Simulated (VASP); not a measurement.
These are HSE06 screened hybrid, VASP's PBE PAW potentials (set 64) (plane waves; VASP) values and carry that method's errors.

VASP ran on this input.

KPOINTS:
```
Automatic mesh
0
G
  1 1 1
```

**POSCAR**
```
C32HSi32
1
    8.7583314355     0.0000000000     0.0000000000
    0.0000000000     8.7583314355     0.0000000000
    0.0000000000     0.0000000000     8.7583314355
Si C H
32 32 1
Direct
  0.4999326347   0.9997361974   0.9996883081
  0.7500554235   0.2499772589   0.9996643034
  0.7499495594   0.9998355968   0.2498770984
  0.9997246554   0.9996040577   0.9995280473
  0.2500193244   0.2500064337   0.9979838730
  0.4999714798   0.4999200499   0.9979994145
  0.7502641736   0.7502741673   0.9995718436
  0.2499499158   0.9980491606   0.2497634214
  0.4969076132   0.2528687005   0.2527706495
  0.7516933473   0.4999138575   0.2498971103
  0.4999580529   0.9980518256   0.4997689991
  0.7517042475   0.2499862391   0.4998053051
  0.7503110440   0.9995373346   0.7502698324
  0.9997133482   0.4998763423   0.9996292768
  0.2499611151   0.7499860305   0.9996119987
  0.9980154593   0.2498641146   0.2497975336
  0.2526365245   0.4969366572   0.2526560482
  0.4997953084   0.7515765058   0.2498242018
  0.9996112399   0.9996231625   0.4998304050
  0.2526641124   0.2525533631   0.4969498801
  0.4967607021   0.4968302508   0.4968446919
  0.7500149044   0.7499761817   0.4997992576
  0.2498858027   0.9997186104   0.7499935438
  0.4999357660   0.2497804337   0.7515914512
  0.7499651949   0.4999689078   0.7498877409
  0.9997983338   0.7500354731   0.2498424363
  0.9981607372   0.4998216368   0.4997980491
  0.2499368416   0.7517323541   0.4997534008
  0.9997335475   0.2498978971   0.7499993240
  0.2499816218   0.4997832804   0.7515690652
  0.4999321950   0.7500579787   0.7499331668
  0.9996536790   0.7501176444   0.7501701149
  0.6242463777   0.1255175538   0.1253960629
  0.8748576478   0.3748910326   0.1236198461
  0.8748216046   0.1236096077   0.3748669666
  0.1250081202   0.1248905009   0.1248272011
  0.3749202986   0.3749410479   0.1196154877
  0.6249684469   0.6248402344   0.1248458735
  0.8749614454   0.8749185660   0.1245243511
  0.3749158172   0.1194261179   0.3748278848
  0.6300791938   0.3748648463   0.3748540909
  0.8750043128   0.6260455225   0.3748448494
  0.6250475714   0.1247679439   0.6248035774
  0.8749113678   0.3748845103   0.6260579650
  0.8749410181   0.1244583614   0.8749032523
  0.1254363219   0.6242235103   0.1252913107
  0.3748963207   0.8747547396   0.1235673953
  0.1195325623   0.3746801975   0.3748453734
  0.3747281624   0.6299487813   0.3747740259
  0.6261124265   0.8747489637   0.3747660592
  0.1253017044   0.1251996920   0.6242667337
  0.3747576243   0.3745579684   0.6301424633
  0.6241811530   0.6241815568   0.6241217809
  0.8748613757   0.8746512470   0.6252594505
  0.3749458397   0.1235955986   0.8748510304
  0.6261168011   0.3748366618   0.8747393231
  0.8748914213   0.6251850064   0.8748353120
  0.1236846156   0.8748470382   0.3747908916
  0.1249861000   0.6247989356   0.6247550121
  0.3749154813   0.8748730352   0.6260064465
  0.1237173305   0.3748620278   0.8748139039
  0.3749728114   0.6259983037   0.8747699582
  0.6253284020   0.8748244481   0.8748665928
  0.1245806672   0.8746923776   0.8748355217
  0.3742777515   0.3743483601   0.3750882132
```

**INCAR**
```
LWAVE  =  .False.
MAGMOM  =  65*0.0154
SIGMA  =  0.05   ! width (eV)
LHFCALC  =  .True.
LORBIT  =  10
NUPDOWN  =  1
ENCUT  =  400   ! plane-wave cut-off (eV)
SYSTEM  =  C32HSi32
LREAL  =  Auto
PREC  =  Normal
EDIFF  =  1E-5   ! SCF stop (eV)
PRECFOCK  =  Fast
AEXX  =  0.25
LCHARG  =  .False.
NELMIN  =  4
LASPH  =  .True.
ISYM  =  0
HFSCREEN  =  0.2
ALGO  =  Normal
ISMEAR  =  0   ! Gaussian
ISIF  =  0
ISPIN  =  2
GGA  =  PE
NELM  =  50   ! most electronic steps
```

POTCAR, in this order: Si C H (PBE.64 set). Program: vasp_gam. Read from the step before: WAVECAR.

Output of the run:

**OUTCAR**
```
 ion  position               nearest neighbor table
   1  0.500  1.000  1.000-  55 1.89  47 1.89  63 1.90  33 1.90  24 3.09  18 3.09  31 3.09  15 3.09
                            23 3.09   7 3.10  13 3.10   8 3.10   5 3.10   3 3.10   2 3.10   9 3.14
   2  0.750  0.250  1.000-  34 1.89  56 1.89  45 1.90  33 1.90  16 3.08  24 3.09  29 3.09  14 3.09
                            25 3.10  13 3.10   6 3.10   4 3.10  10 3.10   3 3.10   1 3.10   9 3.14
   3  0.750  1.000  0.250-  35 1.89  50 1.89  39 1.90  33 1.90  16 3.08  18 3.09  19 3.09  26 3.09
                            22 3.10   7 3.10  11 3.10  12 3.10   4 3.10   1 3.10   2 3.10   9 3.13
   4  1.000  1.000  1.000-  45 1.89  39 1.89  64 1.89  36 1.90  13 3.09   7 3.09  32 3.09  23 3.09
                            29 3.10  15 3.10  26 3.10   2 3.10   3 3.10   8 3.10  16 3.10   5 3.10
   5  0.250  0.250  0.998-  37 1.88  61 1.89  55 1.89  36 1.91  30 3.07  24 3.07  29 3.09  23 3.09
                             6 3.10  14 3.10   1 3.10   4 3.10  17 3.11   9 3.11   8 3.12  16 3.12
   6  0.500  0.500  0.998-  37 1.88  62 1.89  56 1.89  38 1.91  30 3.07  24 3.08  25 3.08  31 3.09
                             5 3.10   2 3.10  15 3.10   7 3.10   9 3.11  17 3.11  18 3.12  10 3.12
   7  0.750  0.750  1.000-  63 1.89  39 1.89  57 1.89  38 1.90  13 3.09   4 3.09  32 3.09   1 3.10
                            26 3.10  14 3.10   3 3.10  31 3.10  25 3.10   6 3.10  10 3.10  18 3.10
   8  0.250  0.998  0.250-  40 1.88  47 1.89  58 1.89  36 1.90  28 3.07  18 3.07  26 3.09  15 3.09
                            11 3.10   1 3.10  19 3.10   4 3.10  20 3.11   9 3.11   5 3.12  16 3.12
   9  0.497  0.253  0.253-  65 1.85  37 1.91  41 1.91  40 1.91  33 1.93  21 3.02  17 3.02  20 3.02
                             5 3.11   8 3.11  11 3.11   6 3.11  10 3.11  12 3.11   3 3.13   1 3.14
  10  0.752  0.500  0.250-  41 1.88  42 1.89  34 1.89  38 1.90  27 3.07  16 3.07  26 3.09  14 3.09
                            12 3.10  22 3.10   2 3.10   7 3.10   9 3.11  21 3.11  18 3.12   6 3.12
  11  0.500  0.998  0.500-  40 1.88  50 1.89  60 1.89  43 1.91  28 3.07  18 3.07  22 3.08  31 3.09
                             3 3.10   8 3.10  23 3.10  13 3.10  20 3.11   9 3.11  24 3.12  12 3.12
  12  0.752  0.250  0.500-  41 1.88  44 1.89  35 1.89  43 1.91  27 3.07  16 3.07  29 3.09  19 3.09
                            10 3.10  25 3.10   3 3.10  13 3.10  21 3.11   9 3.11  24 3.12  11 3.12
  13  0.750  1.000  0.750-  45 1.89  63 1.89  54 1.89  43 1.90   7 3.09   4 3.09  32 3.09  19 3.09
                            29 3.10   1 3.10   2 3.10  31 3.10  22 3.10  24 3.10  11 3.10  12 3.10
  14  1.000  0.500  1.000-  34 1.89  61 1.89  57 1.90  46 1.90  10 3.09  30 3.09  25 3.09   2 3.09
                            29 3.09  32 3.09   7 3.10   5 3.10  16 3.10  15 3.10  26 3.10  17 3.13
  15  0.250  0.750  1.000-  47 1.89  62 1.89  64 1.90  46 1.90   8 3.09  30 3.09  23 3.09  31 3.09
                             1 3.09  32 3.09   4 3.10  18 3.10   6 3.10  14 3.10  26 3.10  17 3.13
  16  0.998  0.250  0.250-  48 1.88  34 1.89  35 1.89  36 1.91  12 3.07  10 3.07   2 3.08   3 3.08
                            27 3.10  14 3.10  19 3.10   4 3.10  17 3.11  20 3.11   8 3.12   5 3.12
  17  0.253  0.497  0.253-  65 1.85  49 1.91  37 1.91  48 1.91  46 1.93  21 3.02   9 3.02  20 3.03
                             5 3.11  27 3.11  16 3.11  18 3.11  28 3.11   6 3.11  26 3.13  14 3.13
  18  0.500  0.752  0.250-  49 1.88  47 1.89  50 1.89  38 1.91   8 3.07  11 3.07   1 3.09   3 3.09
                            28 3.10  15 3.10  22 3.10   7 3.10  21 3.11  17 3.11   6 3.12  10 3.12
  19  1.000  1.000  0.500-  35 1.89  58 1.89  54 1.90  51 1.90  28 3.09  12 3.09  22 3.09  26 3.09
                             3 3.09  13 3.09  32 3.10  16 3.10   8 3.10  23 3.10  29 3.10  20 3.13
  20  0.253  0.253  0.497-  65 1.85  52 1.91  48 1.91  40 1.91  51 1.93  21 3.02   9 3.02  17 3.03
                             8 3.11  27 3.11  11 3.11  16 3.11  30 3.11  24 3.11  23 3.13  29 3.13
  21  0.497  0.497  0.497-  65 1.85  49 1.91  41 1.91  52 1.91  53 1.93   9 3.02  17 3.02  20 3.02
                            30 3.11  28 3.11  18 3.11  12 3.11  24 3.11  10 3.11  25 3.14  31 3.14
  22  0.750  0.750  0.500-  50 1.89  42 1.89  54 1.90  53 1.90  11 3.08  27 3.09  19 3.09  26 3.09
                             3 3.10  10 3.10  32 3.10  13 3.10  25 3.10  18 3.10  31 3.10  21 3.14
  23  0.250  1.000  0.750-  55 1.89  60 1.89  64 1.90  51 1.90  28 3.09   5 3.09  15 3.09   4 3.09
                            31 3.09   1 3.09  32 3.10  24 3.10  11 3.10  29 3.10  19 3.10  20 3.13
  24  0.500  0.250  0.752-  52 1.88  56 1.89  55 1.89  43 1.91   5 3.07   6 3.08   1 3.09   2 3.09
                            30 3.10  23 3.10  25 3.10  13 3.10  21 3.11  20 3.11  11 3.12  12 3.12
  25  0.750  0.500  0.750-  56 1.89  44 1.89  57 1.90  53 1.90   6 3.08  27 3.09  14 3.09   2 3.10
                            32 3.10  29 3.10   7 3.10  12 3.10  22 3.10  31 3.10  24 3.10  21 3.14
  26  1.000  0.750  0.250-  58 1.89  42 1.89  39 1.90  46 1.90   8 3.09  10 3.09  19 3.09   3 3.09
                            22 3.09   7 3.10   4 3.10  28 3.10  27 3.10  14 3.10  15 3.10  17 3.13
  27  0.998  0.500  0.500-  48 1.88  42 1.89  44 1.89  59 1.91  12 3.07  10 3.07  25 3.09  22 3.09
                            16 3.10  29 3.10  26 3.10  32 3.10  17 3.11  20 3.11  30 3.12  28 3.12
  28  0.250  0.752  0.500-  49 1.88  58 1.89  60 1.89  59 1.91   8 3.07  11 3.07  19 3.09  23 3.09
                            18 3.10  26 3.10  31 3.10  32 3.10  21 3.11  17 3.11  27 3.12  30 3.12
  29  1.000  0.250  0.750-  44 1.89  61 1.89  45 1.90  51 1.90  12 3.09   5 3.09   2 3.09  14 3.09
                            13 3.10   4 3.10  25 3.10  27 3.10  30 3.10  23 3.10  19 3.10  20 3.13
  30  0.250  0.500  0.752-  52 1.88  62 1.89  61 1.89  59 1.91   5 3.07   6 3.07  15 3.09  14 3.09
                            24 3.10  29 3.10  31 3.10  32 3.10  21 3.11  20 3.11  27 3.12  28 3.12
  31  0.500  0.750  0.750-  60 1.89  62 1.89  63 1.90  53 1.90  11 3.09   6 3.09   1 3.09  15 3.09
                            23 3.09  13 3.10   7 3.10  25 3.10  28 3.10  22 3.10  30 3.10  21 3.14
  32  1.000  0.750  0.750-  64 1.89  54 1.89  57 1.89  59 1.90  13 3.09   7 3.09   4 3.09  14 3.09
                            15 3.09  23 3.10  25 3.10  19 3.10  22 3.10  30 3.10  27 3.10  28 3.10
  33  0.624  0.126  0.125-   1 1.90   3 1.90   2 1.90   9 1.93
  34  0.875  0.375  0.124-   2 1.89  14 1.89  16 1.89  10 1.89
  35  0.875  0.124  0.375-   3 1.89  19 1.89  12 1.89  16 1.89
  36  0.125  0.125  0.125-   4 1.90   8 1.90  16 1.91   5 1.91
  37  0.375  0.375  0.120-   5 1.88   6 1.88   9 1.91  17 1.91
  38  0.625  0.625  0.125-   7 1.90  10 1.90   6 1.91  18 1.91
  39  0.875  0.875  0.125-   7 1.89   4 1.89  26 1.90   3 1.90
  40  0.375  0.119  0.375-  11 1.88   8 1.88  20 1.91   9 1.91
  41  0.630  0.375  0.375-  12 1.88  10 1.88   9 1.91  21 1.91
  42  0.875  0.626  0.375-  26 1.89  22 1.89  27 1.89  10 1.89
...
```

### OSZICAR
```
       N       E                     dE             d eps       ncg     rms          rms(c)
DAV:   1    -0.556596443637E+03   -0.55660E+03   -0.98200E+00   648   0.780E+00    0.149E+01
DAV:   2    -0.556690284649E+03   -0.93841E-01   -0.25548E-01   684   0.116E+00    0.108E+01
DAV:   3    -0.556739957870E+03   -0.49673E-01   -0.35902E-02   716   0.465E-01    0.635E+00
DAV:   4    -0.556737416565E+03    0.25413E-02   -0.11950E-02   724   0.246E-01    0.365E+00
DAV:   5    -0.556735018903E+03    0.23977E-02   -0.20109E-03   716   0.104E-01    0.209E+00
DAV:   6    -0.556734221713E+03    0.79719E-03   -0.53627E-04   728   0.547E-02    0.119E+00
DAV:   7    -0.556733972554E+03    0.24916E-03   -0.14948E-04   752   0.295E-02    0.680E-01
DAV:   8    -0.556733895261E+03    0.77293E-04   -0.33984E-05   550   0.156E-02    0.394E-01
DAV:   9    -0.556733872749E+03    0.22513E-04   -0.17423E-05   404   0.114E-02    0.223E-01
DAV:  10    -0.556733867488E+03    0.52614E-05   -0.56661E-06   376   0.635E-03
   1 F= -.55673387E+03 E0= -.55673387E+03  d E =-.692213E-09  mag=     1.0000
```

**OUTCAR**
```
------------------------ aborting loop because EDIFF is reached ----------------------------------------
  volume of cell :      671.84
      direct lattice vectors                 reciprocal lattice vectors
     8.758331436  0.000000000  0.000000000     0.114176999  0.000000000  0.000000000
     0.000000000  8.758331436  0.000000000     0.000000000  0.114176999  0.000000000
     0.000000000  0.000000000  8.758331436     0.000000000  0.000000000  0.114176999
  FREE ENERGIE OF THE ION-ELECTRON SYSTEM (eV)
  ---------------------------------------------------
  free  energy   TOTEN  =      -556.7338674875 eV

  energy  without entropy=     -556.7338674868  energy(sigma->0) =     -556.73386749

  exchange ACFDT corr.  =         0.00000000  see jH, gK, PRB 81, 115126

 total charge

# of ion       s       p       d       tot
------------------------------------------
    1        0.709   0.979   0.000   1.688
    2        0.709   0.979   0.000   1.688
    3        0.709   0.979   0.000   1.688
    4        0.709   0.979   0.000   1.688
    5        0.708   0.980   0.000   1.688
    6        0.708   0.980   0.000   1.688
    7        0.709   0.979   0.000   1.688
    8        0.708   0.980   0.000   1.688
    9        0.701   0.951   0.000   1.652
   10        0.708   0.980   0.000   1.688
   11        0.708   0.980   0.000   1.688
   12        0.708   0.980   0.000   1.688
   13        0.709   0.979   0.000   1.688
   14        0.709   0.980   0.000   1.688
   15        0.709   0.979   0.000   1.688
   16        0.708   0.980   0.000   1.688
   17        0.701   0.951   0.000   1.652
   18        0.708   0.979   0.000   1.687
   19        0.709   0.979   0.000   1.688
   20        0.701   0.951   0.000   1.652
   21        0.701   0.951   0.000   1.651
   22        0.709   0.979   0.000   1.688
   23        0.709   0.979   0.000   1.688
   24        0.708   0.980   0.000   1.688
   25        0.709   0.979   0.000   1.688
   26        0.709   0.979   0.000   1.688
   27        0.708   0.980   0.000   1.688
   28        0.708   0.980   0.000   1.688
   29        0.709   0.979   0.000   1.688
   30        0.708   0.980   0.000   1.688
   31        0.709   0.979   0.000   1.688
   32        0.709   0.979   0.000   1.688
   33        0.840   1.689   0.000   2.529
   34        0.837   1.714   0.000   2.551
   35        0.837   1.714   0.000   2.551
   36        0.837   1.698   0.000   2.534
   37        0.839   1.705   0.000   2.544
   38        0.837   1.698   0.000   2.535
   39        0.835   1.710   0.000   2.545
   40        0.840   1.703   0.000   2.543
   41        0.839   1.705   0.000   2.544
   42        0.837   1.714   0.000   2.551
   43        0.837   1.698   0.000   2.534
   44        0.837   1.714   0.000   2.551
   45        0.835   1.710   0.000   2.545
   46        0.840   1.691   0.000   2.530
   47        0.837   1.714   0.000   2.551
   48        0.839   1.704   0.000   2.543
   49        0.839   1.705   0.000   2.544
   50        0.837   1.714   0.000   2.550
   51        0.840   1.690   0.000   2.530
   52        0.839   1.704   0.000   2.543
   53        0.840   1.690   0.000   2.530
   54        0.835   1.711   0.000   2.545
   55        0.837   1.714   0.000   2.551
   56        0.837   1.714   0.000   2.550
   57        0.835   1.711   0.000   2.546
   58        0.837   1.714   0.000   2.551
   59        0.837   1.698   0.000   2.534
   60        0.837   1.714   0.000   2.550
   61        0.837   1.714   0.000   2.551
   62        0.837   1.714   0.000   2.550
   63        0.835   1.711   0.000   2.546
   64        0.835   1.711   0.000   2.546
   65        0.595   0.021   0.000   0.615
--------------------------------------------------
tot         50.025  85.853   0.000 135.879

 magnetization (x)

# of ion       s       p       d       tot
------------------------------------------
    1       -0.001  -0.000   0.000  -0.001
    2       -0.001   0.000   0.000  -0.001
    3       -0.001  -0.000   0.000  -0.001
    4       -0.001  -0.000   0.000  -0.001
    5       -0.001  -0.000   0.000  -0.001
    6       -0.001  -0.000   0.000  -0.001
    7       -0.001  -0.000   0.000  -0.001
    8       -0.001  -0.000   0.000  -0.001
    9       -0.001   0.000   0.000  -0.001
   10       -0.001  -0.000   0.000  -0.001
   11       -0.001  -0.000   0.000  -0.001
   12       -0.001  -0.000   0.000  -0.001
   13       -0.001  -0.000   0.000  -0.001
   14       -0.001  -0.000   0.000  -0.001
   15       -0.001   0.000   0.000  -0.001
   16       -0.001  -0.000   0.000  -0.001
   17       -0.001   0.000   0.000  -0.001
   18       -0.001  -0.000   0.000  -0.001
   19       -0.001  -0.000   0.000  -0.001
   20       -0.001   0.000   0.000  -0.001
...
```
(Selected blocks of OUTCAR.)

### OUTCAR
```
 val. band max:        7.3386983075   @ k =   0.0000   0.0000   0.0000

 cond. band min:       7.7603153609   @ k =   0.0000   0.0000   0.0000


 Fermi energy:         7.6319824808

 spin component 1

 k-point     1 :       0.0000    0.0000    0.0000
  band No.  band energies     occupation
      1      -9.5777      1.00000
      2      -7.9988      1.00000
      3      -7.8783      1.00000
      4      -7.8766      1.00000
      5      -7.8003      1.00000
      6      -7.7994      1.00000
      7      -7.7965      1.00000
      8      -6.5151      1.00000
      9      -6.3659      1.00000
     10      -6.3641      1.00000
     11      -6.3502      1.00000
     12      -6.3479      1.00000
     13      -6.3474      1.00000
     14      -6.3260      1.00000
     15      -6.3216      1.00000
     16      -6.3190      1.00000
     17      -6.2160      1.00000
     18      -6.2113      1.00000
     19      -6.2077      1.00000
     20      -5.7950      1.00000
     21      -5.7934      1.00000
     22      -5.7860      1.00000
     23      -5.6556      1.00000
     24      -4.2488      1.00000
     25      -4.2439      1.00000
     26      -4.1801      1.00000
     27      -4.0326      1.00000
     28      -4.0078      1.00000
     29      -4.0023      1.00000
     30      -3.9455      1.00000
     31      -3.9416      1.00000
     32      -3.9399      1.00000
     33      -2.3906      1.00000
     34      -1.9298      1.00000
     35      -1.9159      1.00000
     36      -1.9045      1.00000
     37      -1.1738      1.00000
     38      -1.1732      1.00000
     39      -1.1576      1.00000
     40      -0.3622      1.00000
     41      -0.3620      1.00000
     42      -0.3564      1.00000
     43      -0.3236      1.00000
     44      -0.3215      1.00000
     45      -0.3197      1.00000
     46       0.0316      1.00000
     47       0.7728      1.00000
     48       0.7838      1.00000
     49       0.8115      1.00000
...
```

The supercell is sampled at Γ alone, which is coarse: total energies, pressure and levels can be off, energies of defects by several tenths of an eV.

The cell is a supercell with a defect, built from SiC (zinc blende): H_i, neutral, with hydrogen between four Si atoms and the total moment held at 1 μB. The unpaired spin isn't on the hydrogen (0.001 μB) but spread over the carbon atoms (about 0.02 μB each): a hole in the host's valence band. The "cond. band min" of 7.76 eV is this hole's empty level, not the conduction band of SiC, so its distance from the "val. band max" isn't the band gap. The cell's shape comes from a PBE relaxation.
